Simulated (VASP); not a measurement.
Computed with PBE GGA, VASP's PBE PAW potentials (set 64) (plane waves; VASP).

Input for VASP

File KPOINTS:
```
Automatic mesh
0
Gamma
8 8 8
0 0 0
```

### POSCAR
```
NaI
1
    0.0000000000     3.0503259028     3.0503259028
    3.0503259028     0.0000000000     3.0503259028
    3.0503259028     3.0503259028     0.0000000000
Na I
1 1
Direct
  0.0000000000   0.0000000000   0.0000000000
  0.5000000000   0.5000000000   0.5000000000
```

### INCAR
```
SYSTEM = NaI
PREC = Accurate
ENCUT = 500
EDIFF = 1E-6
NELM = 100
ALGO = Normal
LREAL = .FALSE.
LASPH = .TRUE.
ISMEAR = 0
SIGMA = 0.05
GGA = PE
LMAXMIX = 4
LWAVE = .FALSE.
LCHARG = .FALSE.
IBRION = 2
ISIF = 3
NSW = 40
EDIFFG = -0.02
PSTRESS = 100
```

POTCAR, in this order: Na_pv I (PBE.64 set). Program: vasp_std.

Energy and stress use the plane-wave basis of the starting cell. Unless said otherwise, spin-orbit coupling is left out, though it shifts the bands of the heavy elements here.

Task: Estimate the energy per atom (σ→0), volume per atom, band gap (on the k-mesh).

Result: 
- energy per atom (σ→0): -2.476 eV/atom
- band gap (on the k-mesh): 4.64 eV
- volume per atom: 25.42 Å³/atom

OSZICAR:
```
...
DAV:   2    -0.495793534239E+01    0.20377E-01   -0.24401E-02   713   0.230E+00    0.505E-01
DAV:   3    -0.495134695155E+01    0.65884E-02   -0.14927E-02   719   0.152E+00    0.220E-01
DAV:   4    -0.495132178684E+01    0.25165E-04   -0.21568E-04   735   0.164E-01    0.234E-01
DAV:   5    -0.495138860539E+01   -0.66819E-04   -0.19482E-05   752   0.820E-02    0.108E-01
DAV:   6    -0.495111540421E+01    0.27320E-03   -0.27113E-04   719   0.274E-01    0.383E-01
DAV:   7    -0.495109254510E+01    0.22859E-04   -0.46080E-06   680   0.222E-02    0.261E-01
DAV:   8    -0.495109268969E+01   -0.14459E-06   -0.67682E-08   346   0.283E-03
   3 F= -.17784410E+01 E0= -.17784410E+01  d E =-.100248E+00
```

The compound is NaI in the rock salt structure. This run relaxes it under an external pressure of 10 GPa. Symmetry was kept, so distortions that lower it aren't found.
